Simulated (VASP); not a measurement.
# From one sheet to two: 1T-ZrSe2 monolayer, part 2 of 6

Aim: relax 1T-ZrSe2 monolayer, place its levels against the vacuum, then find how two sheets stack and bind.

VASP 6.6.1, plane waves and PAW; the level of theory is named at each step.

So far. Step 2 (Relaxing the monolayer): The run ended after 6 ionic steps, 0.070 eV below its first step, once forces and stress met EDIFFG = -0.015.

**3. A second relaxation**

Level of this step: optB86b-vdW; plane waves and PAW (Zr_sv, Se) (VASP).

The plane waves were chosen for the start cell, so the relaxation is repeated from its end.

Contents of INCAR:

```
SYSTEM = ZrSe2
PREC = Normal
ENCUT = 350
EDIFF = 1E-06
NELM = 120
ISMEAR = 0
SIGMA = 0.03
LREAL = .FALSE.
ALGO = Normal
GGA = MK
AGGAC = 0
LUSE_VDW = .TRUE.
PARAM1 = 0.1234
PARAM2 = 1
LASPH = .TRUE.
NBANDS = 18
LORBIT = 11
LWAVE = .FALSE.
LCHARG = .FALSE.
KPAR = 4
IBRION = 2
NSW = 30
ISIF = 3
EDIFFG = -0.015
POTIM = 0.4
IDIPOL = 3
LDIPOL = .TRUE.
DIPOL = 0.5 0.5 0.5
LATTICE_CONSTRAINTS = .TRUE. .TRUE. .FALSE.
```

Contents of POSCAR:

```
ZrSe2
1.0
    3.7613390248      0.0000000000      0.0000000000
   -1.8806695124      3.2574151477      0.0000000000
    0.0000000000      0.0000000000     22.0000000000
Zr Se
1 2
Direct
    0.0000000000      0.0000000000      0.5000000000
    0.3333333333      0.6666666667      0.4276003722
    0.6666666667      0.3333333333      0.5723996278
```

Contents of KPOINTS:

```
Automatic mesh
0
Gamma
9 9 1
0 0 0
```

PAW data sets: Zr_sv and Se (PBE family, release 64).

Started as:

```sh
> mpirun -np 4 vasp_std
```

The program printed:

```text
[banner, memory and clock lines left out]
running    4 mpi-ranks, on    1 nodes
 distrk:  each k-point on    1 cores,    4 groups
 distr:  one band on    1 cores,    1 groups

 POSCAR found type information on POSCAR ZrSe
 POSCAR found :  2 types and       3 ions
 [... a notice as in an earlier step ...]

 [... a notice as in an earlier step ...]

 LDA part: xc-table for (Slater+PW92), standard interpolation
 POSCAR, INCAR and KPOINTS ok, starting setup
 FFT: planning ... GRIDC
 FFT: planning ... GRID_SOFT
 FFT: planning ... GRID
 WAVECAR not read
 entering main loop
       N       E                     dE             d eps       ncg     rms          rms(c)
DAV:   1     0.130427544777E+03    0.13043E+03   -0.88986E+03   576   0.744E+02
DAV:   2    -0.115892135172E+01   -0.13159E+03   -0.12963E+03   590   0.192E+02
DAV:   3    -0.152184177411E+02   -0.14059E+02   -0.14023E+02   792   0.542E+01
DAV:   4    -0.154321461772E+02   -0.21373E+00   -0.21338E+00   606   0.739E+00
DAV:   5    -0.154418727750E+02   -0.97266E-02   -0.97232E-02   696   0.106E+00    0.131E+01
DAV:   6    -0.138215865017E+02    0.16203E+01   -0.61998E+00   502   0.128E+01    0.522E+00
DAV:   7    -0.137715220769E+02    0.50064E-01   -0.62414E-01   578   0.396E+00    0.218E+00
DAV:   8    -0.137729637170E+02   -0.14416E-02   -0.89878E-02   602   0.170E+00    0.462E-01
DAV:   9    -0.137713547618E+02    0.16090E-02   -0.94010E-03   644   0.682E-01    0.206E-01
DAV:  10    -0.137701218147E+02    0.12329E-02   -0.14113E-03   652   0.255E-01    0.101E-01
DAV:  11    -0.137697405672E+02    0.38125E-03   -0.71173E-05   634   0.472E-02    0.323E-02
DAV:  12    -0.137687313366E+02    0.10092E-02   -0.39383E-04   604   0.739E-02    0.192E-02
DAV:  13    -0.137683545608E+02    0.37678E-03   -0.16059E-04   586   0.569E-02    0.110E-02
DAV:  14    -0.137682261861E+02    0.12837E-03   -0.54272E-05   458   0.413E-02    0.969E-03
DAV:  15    -0.137682803060E+02   -0.54120E-04   -0.60927E-05   572   0.338E-02    0.177E-03
DAV:  16    -0.137683290150E+02   -0.48709E-04   -0.42834E-06   570   0.809E-03    0.292E-03
DAV:  17    -0.137683679541E+02   -0.38939E-04   -0.23440E-06   476   0.578E-03    0.454E-04
DAV:  18    -0.137683741976E+02   -0.62435E-05   -0.58008E-07   428   0.262E-03    0.298E-04
DAV:  19    -0.137683756430E+02   -0.14453E-05   -0.46005E-07   422   0.230E-03    0.248E-04
DAV:  20    -0.137683755025E+02    0.14051E-06   -0.34141E-08   386   0.777E-04
   1 F= -.13768376E+02 E0= -.13768376E+02  d E =-.137684E+02
 curvature:   0.00 expect dE= 0.000E+00 dE for cont linesearch  0.000E+00
 trial: gam= 0.00000 g(F)=  0.398E-05 g(S)=  0.143E-04 ort = 0.000E+00 (trialstep = 0.100E+01)
 search vector abs. value=  0.182E-04
 reached required accuracy - stopping structural energy minimisation
```

Elapsed: 1.8 min, on 4 MPI ranks of Intel Xeon Platinum 8259CL at 2.50GHz (Skylake/Cascade Lake), shared host; peak memory 1.6 GiB.

From OUTCAR (step 3):

```text
  LATTYP: Found a hexagonal cell.
 ALAT       =     3.7613390248
 C/A-ratio  =     5.8489808696

The static configuration has the point symmetry D_3d.

 Found     12 irreducible k-points:

   ENCUT  =  350.0 eV  25.72 Ry    5.07 a.u.   5.74  5.74 33.56*2*pi/ulx,y,z

   NELECT =      24.0000    total number of electrons

 dipolmoment           0.000000      0.000000      0.000000 electrons x Angstroem

 E-fermi :  -2.5835

 k-point     1 :       0.0000    0.0000    0.0000
  band No.  band energies     occupation
    ...
      8      -5.3598      2.00000
      9      -5.3598      2.00000
     10      -4.1010      2.00000
     11      -2.8549      2.00000
     12      -2.8549      2.00000
     13      -1.7728      0.00000
     14      -1.7728      0.00000
     15      -1.2431      0.00000
     16       1.3627      0.00000
     17       1.6058      0.00000
    ...

 k-point     2 :       0.1111   -0.0000    0.0000
  band No.  band energies     occupation
    ...
      8      -5.7065      2.00000
      9      -5.3019      2.00000
     10      -3.7951      2.00000
     11      -3.7827      2.00000
     12      -3.2617      2.00000
     13      -1.7185      0.00000
     14      -1.3278      0.00000
     15      -0.9772      0.00000
     16       0.9510      0.00000
     17       1.5264      0.00000
    ...

Total vdW correction in eV:      4.1217457

  Total        0.0235468      0.0235468     -0.0974372      0.0000000      0.0000000      0.0000000
  in kB        0.1399604      0.1399604     -0.5791582      0.0000000      0.0000000      0.0000000
  external PRESSURE =      -0.0997458 kB  Pullay stress =       0.0000000 kB

  energy-cutoff  :      350.00
  volume of cell :      269.55
      direct lattice vectors                 reciprocal lattice vectors
     3.761339025  0.000000000  0.000000000     0.265862767  0.153495940  0.000000000
    -1.880669512  3.257415148  0.000000000     0.000000000  0.306991880  0.000000000
     0.000000000  0.000000000 22.000000000     0.000000000  0.000000000  0.045454545

 POSITION                                       TOTAL-FORCE (eV/Angst)
 -----------------------------------------------------------------------------------
      0.00000      0.00000     11.00000         0.000000      0.000000      0.000000
     -0.00000      2.17161      9.40721        -0.000000      0.000000     -0.007182
      1.88067      1.08581     12.59279         0.000000     -0.000000      0.007182
 -----------------------------------------------------------------------------------
    total drift:                               -0.000000     -0.000000      0.000000

  FREE ENERGIE OF THE ION-ELECTRON SYSTEM (eV)
  ---------------------------------------------------
  free  energy   TOTEN  =       -13.7683755025 eV

  energy  without entropy=      -13.7683755025  energy(sigma->0) =      -13.76837550

Total vdW correction in eV:      4.1217486

 vacuum level on the upper side and lower side of the slab         2.222         2.222

 total charge
# of ion       s       p       d       tot
------------------------------------------
    1        2.168   6.007   1.465   9.639
    2        1.465   2.399   0.027   3.891
    3        1.465   2.399   0.027   3.891
--------------------------------------------------
tot          5.098  10.805   1.518  17.422

[... 4 parts as in an earlier step ...]

[... 7 further parts left out ...]
```

Little changed from the start: no atom moved by 0.005 Å and no cell edge by 0.1 %.

This step gave:

```
electronic cycles : 20
Fermi energy      : -2.583 eV
gap on the k-mesh : 0.4177 eV
```

The start already met the threshold, so nothing moved.

**4. Vacuum level and density of states**

A static run writes the electrostatic potential without exchange and correlation (LVHAR), which is flat in the vacuum and gives the level to count from. The dipole correction cancels the field that unlike faces would set up across the vacuum.

Contents of INCAR:

```
SYSTEM = ZrSe2
PREC = Normal
ENCUT = 350
EDIFF = 1E-06
NELM = 120
ISMEAR = 0
SIGMA = 0.03
LREAL = .FALSE.
ALGO = Fast
GGA = MK
AGGAC = 0
LUSE_VDW = .TRUE.
PARAM1 = 0.1234
PARAM2 = 1
LASPH = .TRUE.
NBANDS = 18
LORBIT = 11
LWAVE = .FALSE.
LCHARG = .TRUE.
IDIPOL = 3
LDIPOL = .TRUE.
DIPOL = 0.5 0.5 0.5
LVHAR = .TRUE.
LVACPOTAV = .TRUE.
NEDOS = 1500
LELF = .TRUE.
```

POSCAR is that of step 3.

KPOINTS is that of step 3.

Contents of KPOINTS_OPT:

```
Line mode
14
Line-mode
Reciprocal
  0.00000000   0.00000000   0.00000000 GAMMA
  0.50000000   0.00000000   0.00000000 M

  0.50000000   0.00000000   0.00000000 M
  0.33333333   0.33333333   0.00000000 K

  0.33333333   0.33333333   0.00000000 K
  0.00000000   0.00000000   0.00000000 GAMMA
```

Started as:

```sh
> mpirun -np 4 vasp_std
```

The program printed:

```text
[banner, memory and clock lines left out]
running    4 mpi-ranks, on    1 nodes
 distrk:  each k-point on    4 cores,    1 groups
 distr:  one band on    1 cores,    4 groups

 POSCAR found type information on POSCAR ZrSe
 POSCAR found :  2 types and       3 ions
 [... a notice as in an earlier step ...]

 [... a notice as in an earlier step ...]

 LDA part: xc-table for (Slater+PW92), standard interpolation
|                                                                             |
|           W    W    AA    RRRRR   N    N  II  N    N   GGGG   !!!           |
|           W    W   A  A   R    R  NN   N  II  NN   N  G    G  !!!           |
|           W    W  A    A  R    R  N N  N  II  N N  N  G       !!!           |
|           W WW W  AAAAAA  RRRRR   N  N N  II  N  N N  G  GGG   !            |
|           WW  WW  A    A  R   R   N   NN  II  N   NN  G    G                |
|           W    W  A    A  R    R  N    N  II  N    N   GGGG   !!!           |
|                                                                             |
|     The number of bands has been changed from the values supplied in        |
|     The orbitals not found in the WAVECAR file will be initialized with     |
|     random numbers, which is usually adequate. For correlated               |
|     calculations, however, you should redo the groundstate calculation.     |
|     I found NBANDS = 18. Now, NBANDS = 20.                                  |
|                                                                             |

 POSCAR, INCAR and KPOINTS ok, starting setup
 FFT: planning ... GRIDC
 FFT: planning ... GRID_SOFT
 FFT: planning ... GRID
 WAVECAR not read
 entering main loop
       N       E                     dE             d eps       ncg     rms          rms(c)
DAV:   1     0.117010262195E+03    0.11701E+03   -0.90305E+03   648   0.672E+02
DAV:   2    -0.221579905246E+01   -0.11923E+03   -0.11600E+03   668   0.174E+02
DAV:   3    -0.151756331485E+02   -0.12960E+02   -0.12909E+02   856   0.465E+01
DAV:   4    -0.154300241167E+02   -0.25439E+00   -0.25357E+00   668   0.700E+00
DAV:   5    -0.154418493208E+02   -0.11825E-01   -0.11820E-01   764   0.112E+00    0.131E+01
RMM:   6    -0.138101418284E+02    0.16317E+01   -0.28669E+00   576   0.812E+00    0.534E+00
RMM:   7    -0.137632166759E+02    0.46925E-01   -0.66167E-01   634   0.346E+00    0.194E+00
RMM:   8    -0.137695765832E+02   -0.63599E-02   -0.17245E-01   713   0.183E+00    0.387E-01
RMM:   9    -0.137719916213E+02   -0.24150E-02   -0.65197E-02   725   0.962E-01    0.429E-01
RMM:  10    -0.137689883891E+02    0.30032E-02   -0.20129E-02   686   0.719E-01    0.175E-01
RMM:  11    -0.137686824598E+02    0.30593E-03   -0.10497E-02   740   0.463E-01    0.197E-01
RMM:  12    -0.137684049099E+02    0.27755E-03   -0.38875E-03   742   0.293E-01    0.356E-02
RMM:  13    -0.137682796699E+02    0.12524E-03   -0.18221E-03   799   0.169E-01    0.164E-02
RMM:  14    -0.137681405485E+02    0.13912E-03   -0.68599E-04   774   0.119E-01    0.319E-02
RMM:  15    -0.137682056099E+02   -0.65061E-04   -0.34450E-04   807   0.656E-02    0.894E-03
RMM:  16    -0.137682023204E+02    0.32895E-05   -0.15864E-04   769   0.520E-02    0.116E-02
RMM:  17    -0.137683283132E+02   -0.12599E-03   -0.10400E-04   782   0.389E-02    0.443E-03
RMM:  18    -0.137683452724E+02   -0.16959E-04   -0.42664E-05   742   0.223E-02    0.131E-03
RMM:  19    -0.137683636977E+02   -0.18425E-04   -0.18881E-05   684   0.151E-02    0.379E-03
WARNING in EDDRMM: call to ZHEGV failed, returncode =   6  3      4
RMM:  20    -0.137683741114E+02   -0.10414E-04   -0.89599E-06   642   0.115E-02    0.223E-03
RMM:  21    -0.137683751215E+02   -0.10101E-05   -0.46216E-06   571   0.773E-03    0.246E-03
RMM:  22    -0.137683753859E+02   -0.26440E-06   -0.20924E-06   550   0.617E-03
|                                                                             |
|           W    W    AA    RRRRR   N    N  II  N    N   GGGG   !!!           |
|           W    W   A  A   R    R  NN   N  II  NN   N  G    G  !!!           |
|           W    W  A    A  R    R  N N  N  II  N N  N  G       !!!           |
|           W WW W  AAAAAA  RRRRR   N  N N  II  N  N N  G  GGG   !            |
|           WW  WW  A    A  R   R   N   NN  II  N   NN  G    G                |
|           W    W  A    A  R    R  N    N  II  N    N   GGGG   !!!           |
|                                                                             |
|     Did not find any points to average over, which means that no vacuum     |
|     field-free region was found. Please increase the size of  your cell     |
|     in the dimension of the dipole correction to obtain accurate            |
|     workfunction values.                                                    |
|                                                                             |

   1 F= -.13768375E+02 E0= -.13768375E+02  d E =-.802138E-14
 Start KPOINTS_OPT (optional k-point list driver)
k-point batch [1-12\42]
       N       E                     dE             ncg
DAV:   1    -0.311614536302E+04   -0.58482E+04      608
DAV:   2    -0.469310740023E+04   -0.15770E+04      648
DAV:   3    -0.488279383989E+04   -0.18969E+03      864
DAV:   4    -0.488950365727E+04   -0.67098E+01      664
DAV:   5    -0.488971680559E+04   -0.21315E+00      716
DAV:   6    -0.488972072419E+04   -0.39186E-02      700
DAV:   7    -0.488972081454E+04   -0.90348E-04      724
DAV:   8    -0.488972081575E+04   -0.12173E-05      624
DAV:   9    -0.488972081578E+04   -0.28733E-07      440
[...]
k-point batch [37-42\42]
       N       E                     dE             ncg
DAV:   1     0.164268970802E+04   -0.17819E+04      288
DAV:   2     0.696531075551E+03   -0.94616E+03      336
DAV:   3     0.595108836918E+03   -0.10142E+03      404
DAV:   4     0.592994205458E+03   -0.21146E+01      332
DAV:   5     0.592907140465E+03   -0.87065E-01      360
DAV:   6     0.592906278642E+03   -0.86182E-03      352
DAV:   7     0.592906260760E+03   -0.17882E-04      352
DAV:   8     0.592906260509E+03   -0.25037E-06      328
```

Run time: 63 s. Hardware: 4 MPI ranks; peak memory 0.98 GiB; 4.2 min of CPU time.

From OUTCAR (step 4):

```text
The static configuration has the point symmetry D_3d.

 Found     12 irreducible k-points:

   k-points           NKPTS =     12   k-points in BZ     NKDIM =     12   number of bands    NBANDS=     20

   NELECT =      24.0000    total number of electrons

 E-fermi :  -2.7057

 k-point     1 :       0.0000    0.0000    0.0000
  band No.  band energies     occupation
    ...
      8      -5.3598      2.00000
      9      -5.3598      2.00000
     10      -4.1009      2.00000
     11      -2.8548      2.00000
     12      -2.8548      2.00000
     13      -1.7728      0.00000
     14      -1.7728      0.00000
     15      -1.2431      0.00000
     16       1.3612      0.00000
     17       1.6058      0.00000
    ...

 k-point     2 :       0.1111   -0.0000    0.0000
  band No.  band energies     occupation
    ...
      8      -5.7065      2.00000
      9      -5.3018      2.00000
     10      -3.7950      2.00000
     11      -3.7827      2.00000
     12      -3.2617      2.00000
     13      -1.7186      0.00000
     14      -1.3279      0.00000
     15      -0.9773      0.00000
     16       0.9509      0.00000
     17       1.5264      0.00000
    ...

Total vdW correction in eV:      4.1217402

  Total        0.0221639      0.0221639     -0.0983824      0.0000000      0.0000000     -0.0000000
  in kB        0.1317405      0.1317405     -0.5847762      0.0000000      0.0000000     -0.0000000
  external PRESSURE =      -0.1070984 kB  Pullay stress =       0.0000000 kB

 POSITION                                       TOTAL-FORCE (eV/Angst)
 -----------------------------------------------------------------------------------
      0.00000      0.00000     11.00000        -0.000000      0.000000      0.000000
     -0.00000      2.17161      9.40721         0.000000      0.000000     -0.007232
      1.88067      1.08581     12.59279        -0.000000     -0.000000      0.007232
 -----------------------------------------------------------------------------------
    total drift:                               -0.000000      0.000000      0.000000

  FREE ENERGIE OF THE ION-ELECTRON SYSTEM (eV)
  ---------------------------------------------------
  free  energy   TOTEN  =       -13.7683753859 eV

  energy  without entropy=      -13.7683753859  energy(sigma->0) =      -13.76837539

Total vdW correction in eV:      4.1217566

 vacuum level on the upper side and lower side of the slab         2.825         2.825

[... 9 parts as in an earlier step ...]

[... 5 further parts left out ...]
```

Numbers from this step:

| Property | Result |
| --- | --- |
| electronic cycles | 22 |
| Fermi energy | -2.706 eV |
| least gap on mesh and path | 0.3945 eV |
| least direct gap on mesh and path | 1.082 eV |
| vacuum levels | 2.825, 2.825 eV |
| ionisation potentials of the upper and lower face | 5.680, 5.680 eV |
| electron affinities of the upper and lower face | 5.285, 5.285 eV |

Electronic bands along the path, in eV, zero at the valence-band top; v1 is the highest filled band, c1 the lowest empty one:

| point | v4 | v3 | v2 | v1 | c1 | c2 | c3 | c4 |
| --- | --- | --- | --- | --- | --- | --- | --- | --- |
| Γ | -2.50 | -1.25 | 0.00 | 0.00 | 1.08 | 1.08 | 1.61 | 4.22 |
| 0.46 of the way | -2.39 | -2.35 | -0.92 | -0.82 | 0.85 | 2.13 | 2.33 | 3.55 |
| M | -2.63 | -2.47 | -1.56 | -1.05 | 0.39 | 2.60 | 3.00 | 4.74 |
| 0.54 of the way | -2.55 | -2.41 | -2.18 | -1.65 | 1.27 | 2.56 | 2.67 | 4.10 |
| K | -3.47 | -2.18 | -2.18 | -2.03 | 1.88 | 2.38 | 2.38 | 4.39 |
| 0.54 of the way | -2.79 | -2.07 | -1.62 | -0.81 | 1.34 | 1.71 | 2.65 | 3.77 |
| Γ | -2.50 | -1.25 | 0.00 | 0.00 | 1.08 | 1.08 | 1.61 | 4.22 |

Of the projections kept (Zr, Se), the largest for each band there; the rest of the weight can lie on other orbitals:

| point | v4 | v3 | v2 | v1 | c1 | c2 | c3 | c4 |
| --- | --- | --- | --- | --- | --- | --- | --- | --- |
| Γ | Se 0.52 | Se 0.99 | Se 0.98 | Se 0.98 | Zr 0.95 | Zr 0.95 | Zr 0.83 | Se 0.65 |
| M | Se 0.63 | Se 0.58 | Se 0.95 | Se 0.95 | Zr 0.80 | Zr 0.99 | Zr 0.95 | Zr 0.67 |
| K | Se 0.75 | Se 0.72 | Se 0.72 | Se 0.92 | Zr 0.95 | Zr 0.81 | Zr 0.81 | Zr 0.79 |
| Γ | Se 0.52 | Se 0.99 | Se 0.98 | Se 0.98 | Zr 0.95 | Zr 0.95 | Zr 0.83 | Se 0.65 |

Zero at the Fermi level. The planar average of the electrostatic potential by height:

| height (Å) | planar average of the electrostatic potential (eV) |
| --- | --- |
| 0.0 | 5.53 |
| 0.5 | 5.53 |
| 1.0 | 5.53 |
| 1.5 | 5.53 |
| 2.0 | 5.53 |
| 2.5 | 5.53 |
| 3.0 | 5.53 |
| 3.5 | 5.53 |
| 4.0 | 5.53 |
| 4.5 | 5.53 |
| 5.0 | 5.53 |
| 5.5 | 5.53 |
| 6.0 | 5.53 |
| 6.5 | 5.52 |
| 7.0 | 5.50 |
| 7.5 | 5.38 |
| 8.0 | 4.89 |
| 8.5 | 2.75 |
| 9.0 | -4.52 |
| 9.5 | -7.02 |
| 10.0 | -6.08 |
| 10.5 | -9.33 |
| 11.0 | -13.4 |
| 11.5 | -9.33 |
| 12.0 | -6.08 |
| 12.5 | -7.02 |
| 13.0 | -4.52 |
| 13.5 | 2.75 |
| 14.0 | 4.89 |
| 14.5 | 5.38 |
| 15.0 | 5.50 |
| 15.5 | 5.52 |
| 16.0 | 5.53 |
| 16.5 | 5.53 |
| 17.0 | 5.53 |
| 17.5 | 5.53 |
| 18.0 | 5.53 |
| 18.5 | 5.53 |
| 19.0 | 5.53 |
| 19.5 | 5.53 |
| 20.0 | 5.53 |
| 20.5 | 5.53 |
| 21.0 | 5.53 |
| 21.5 | 5.53 |

Density of states in the PAW spheres, an atom over height of the layer and energy from the Fermi level.

Values in states/eV, 22 rows by 3 columns, each cell a mean:
```
0.04 0.36 0.04
0.04 0.01 0.04
0.08 0.04 0.08
0.18 0.02 0.18
0.84 0.25 0.84
0.74 0.27 0.74
0.44 0.18 0.44
0.84 0.85 0.84
1.07 1.08 1.07
0.37 0.35 0.37
0.86 0.64 0.86
0.40 0.34 0.40
0.29 0.25 0.29
0.09 0.08 0.09
0.00 0.00 0.00
0.00 0.00 0.00
0.00 0.00 0.00
0.00 0.00 0.00
0.00 0.00 0.00
0.00 0.00 0.00
0.00 0.00 0.00
0.00 0.00 0.00
```
Columns: height of the layer (Å) from 9.4 to 12.6; rows upwards: energy from the Fermi level (eV) from -7.9 to 0.5.

Valence density in the ca plane at fractional y = 0.000, with atoms of Zr within 0.2 Å of it. It is the smooth field of the valence electrons, not physical close to the nuclei.

Values in e/Å³, 6 rows by 16 columns, each cell a mean:
```
0.0 0.0 0.0 0.0 0.0 0.0 0.0 0.2 2.8 2.0 0.1 0.0 0.0 0.0 0.0 0.0
0.0 0.0 0.0 0.0 0.0 0.0 0.1 0.2 0.5 0.4 0.2 0.1 0.0 0.0 0.0 0.0
0.0 0.0 0.0 0.0 0.0 0.0 0.2 0.3 0.2 0.2 0.3 0.1 0.0 0.0 0.0 0.0
0.0 0.0 0.0 0.0 0.0 0.0 0.1 0.3 0.2 0.2 0.3 0.1 0.0 0.0 0.0 0.0
0.0 0.0 0.0 0.0 0.0 0.0 0.1 0.2 0.9 0.7 0.2 0.0 0.0 0.0 0.0 0.0
0.0 0.0 0.0 0.0 0.0 0.0 0.0 0.2 3.5 2.5 0.1 0.0 0.0 0.0 0.0 0.0
```
Columns run along c (16.0 Å, from fractional 0.10 to 0.83 of the cell), rows up along a (3.8 Å). Atoms in or near the plane, at fractional coordinates: Zr at (0.50, 0.00).

[end of part 2 of 6]

[Lines on the potential files, build, host, timing and source positions are cut from VASP's logs without a mark.]

[Logs are printed without paths, hosts, clocks, repeated set-up lines and the standing remarks that a program may print on its own settings, such as how far it seeks lower states.]

[Hosts, paths, dates, database ids (printed as entryN), source tags and the programs' standing remarks are cut or masked in the printed files.]

[Runs that stopped without an error message from VASP are left out.]

[In band tables of VASP the shares of atoms and orbitals are scaled to a sum of 1 inside the atoms' spheres.]
